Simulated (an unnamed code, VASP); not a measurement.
SiCCl2 in VASP and in the unnamed code

INCAR

```
  PREC = Accurate
  ENCUT = 520
  EDIFF = 1E-6
  ISMEAR = 0
  SIGMA = 0.02
  LREAL = F
  LASPH = T
  NELM = 100
  ALGO = Normal
  ISIF = 2
  LWAVE = F
  LCHARG = F
  LDIPOL = T
  IDIPOL = 3
  DIPOL = 0.5 0.5 0.497
  GGA = PE
  IVDW = 12
  NBANDS = 19
```

Contents of KPOINTS:

```
regular mesh
0
Gamma
  9 9 1
```

File POSCAR:

```
SiCCl2
1.0
    3.0870000000      0.0000000000      0.0000000000
   -1.5435000000      2.6734204215      0.0000000000
    0.0000000000      0.0000000000     32.0000000000
C Si Cl
1 1 2
Direct
    0.3333333333      0.6666666667      0.5077149560
    0.6666666667      0.3333333333      0.4902401499
    0.3333333333      0.6666666667      0.5661714960
    0.6666666667      0.3333333333      0.4250777460
```

Input for the unnamed code:

```yaml
crystal:
  lattice:
    - [3.087, 0.0, 0.0]
    - [-1.5435, 2.6734204215, 0.0]
    - [0.0, 0.0, 32.0]
  atoms:
    - { symbol: C, position: [0.3333333333, 0.6666666667, 0.507714956] }
    - { symbol: Si, position: [0.6666666667, 0.3333333333, 0.4902401499] }
    - { symbol: Cl, position: [0.3333333333, 0.6666666667, 0.566171496] }
    - { symbol: Cl, position: [0.6666666667, 0.3333333333, 0.425077746] }
  periodic: [true, true, false]
basis:
  ecutwfc: 420
kpoints:
  mp_grid: { grid: [9, 9, 1] }
hamiltonian:
  xc: pbe
  dispersion: d3bj
scf:
  occupations: { method: gaussian, width: 0.02 }
output:
  forces: true
  stress: true
  eigenvalues: true
```

Alike in both runs: task single point; functional PBE; dispersion D3(BJ); k mesh 9 × 9 × 1; occupations gaussian, width 0.02 eV; no spin polarisation.

```csv
,VASP,unnamed code
version,VASP 6.6.1,unnamed code
potentials or method,"VASP PAW PBE potentials, release 64 (C, Si, Cl)","scalar-relativistic, plane waves, PAW"
plane-wave cutoff (eV),520,420
valence electrons in the cell,22,22
```

VASP gave:

```
gap on the k mesh at the Fermi level (eV) : 1.50
least direct gap on the mesh (eV)         : 1.50
rms of the force components (eV/Å)        : 0.526
```

Question: Estimate the unnamed code's values.

Answer: gap on the k mesh at the Fermi level (eV): 1.47; least direct gap on the mesh (eV): 1.47; rms of the force components (eV/Å): 0.496.

Atom by atom the forces differ by 0.031 eV/Å (rms over components). The functional is the same, so the differences come from potentials, cutoffs and numerics.

PBE gaps usually lie below the measured ones, often by a third to a half.

Cost of the runs:

|  | VASP | unnamed code |
| --- | --- | --- |
| wall time | not given | 8.2 s |
| run on | 1 core | 1 thread |
| processor | Intel Xeon Platinum 8488C (Sapphire Rapids) | Intel Xeon Platinum 8375C (Ice Lake) |
| launch command | `mpirun -np 1 vasp_std > vasp.out` | `dft run input.yaml --threads 1 --pin off --max-ram 3072MiB --backend cpu --events-out ev --progress --plain --runs-dir out` |

Each run was timed once on a shared host, so it is rough. A run may also have computed things that aren't shown. The unnamed code was a development build.
